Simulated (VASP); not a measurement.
A convergence study with VASP on P (black): one setting is varied, all else stays as given below, so the limit is that of these other settings. ε∞ is the independent-particle value. PBE all but closes the small gap of black P, so the size of ε∞ also depends strongly on the k-mesh, which was held fixed and not converged here; only the trend with the number of bands is tested.

```yaml
crystal:
  lattice:
    - [1.65500, -5.24000, 0.00000]
    - [1.65500, 5.24000, 0.00000]
    - [0.00000, 0.00000, 4.38000]
  atoms:
    - { symbol: P, position: [0.10170, 0.89830, 0.91940] }
    - { symbol: P, position: [0.39830, 0.60170, 0.41940] }
    - { symbol: P, position: [0.60170, 0.39830, 0.58060] }
    - { symbol: P, position: [0.89830, 0.10170, 0.08060] }
```

Computed with PBE GGA, VASP's PBE PAW potentials (set 64) (plane waves; VASP). The tightest run used: 550 eV cut-off, 6×6×4 Γ-centred mesh, Gaussian smearing of 0.050 eV, potentials P.

Task: The settings run are NBANDS = 11; NBANDS = 12; NBANDS = 14; NBANDS = 18; NBANDS = 26; NBANDS = 42; NBANDS = 74; NBANDS = 138. From which on does the mean ε∞ stay within 0.1  of the tightest run?

Result: From NBANDS = 26 on: it is off by 0.02 there and by no more than 0.1 in any finer run, while NBANDS = 18 is off by 0.28.
```tsv
setting	mean ε∞	bands	difference judged ()
NBANDS = 11	13.20	11	8.05
NBANDS = 12	17.05	12	4.19
NBANDS = 14	19.46	14	1.78
NBANDS = 18	20.96	18	0.28
NBANDS = 26	21.22	26	0.02
NBANDS = 42	21.25	42	0.00
NBANDS = 74	21.26	74	0.02
NBANDS = 138	21.24	138	0.00
```

VASP warned of too few bands at NBANDS = 11.

Left out are rungs that failed or repeat a setting and relaxations that didn't move; long series are thinned to 24 rows.

The compound is P in the black structure. The cell was not relaxed at this level, forces remain on its atoms. The warning at NBANDS = 11 was that the highest band is occupied, so that run needs more bands.
